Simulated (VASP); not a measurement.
Consider the following.

```yaml
crystal:
  lattice:
    - [4.02941, 0.00000, 0.00000]
    - [-2.01471, 3.48957, 0.00000]
    - [0.00000, 0.00000, 6.41055]
  atoms:
    - { symbol: Mg, position: [0.66667, 0.33333, 0.49612] }
    - { symbol: Mg, position: [0.33333, 0.66667, 0.99612] }
    - { symbol: S, position: [0.33333, 0.66667, 0.37887] }
    - { symbol: S, position: [0.66667, 0.33333, 0.87887] }
```

These are PBEsol GGA, VASP's PBE PAW potentials (set 64) (plane waves; VASP) values and carry that method's errors. Settings: 400 eV cut-off, 8×8×5 Γ-centred mesh, Gaussian smearing of 0.010 eV, potentials Mg S.

Problem. The job: MgS (space group P6_3mc), 4 atoms, PBEsol, optics run with many empty bands, 400 eV, 8×8×5 Γ-centred mesh. Roughly how much core time does it take on a busy server core?

Solution. About 60 core-seconds (one run on a shared machine, a rough figure). It had 30 irreducible k-points, 36 bands, up to 1665 plane waves and 15 electronic steps.

The structure comes from a computed database's MgS entry (P6_3mc); how it stands against other phases isn't given here. It was relaxed first.
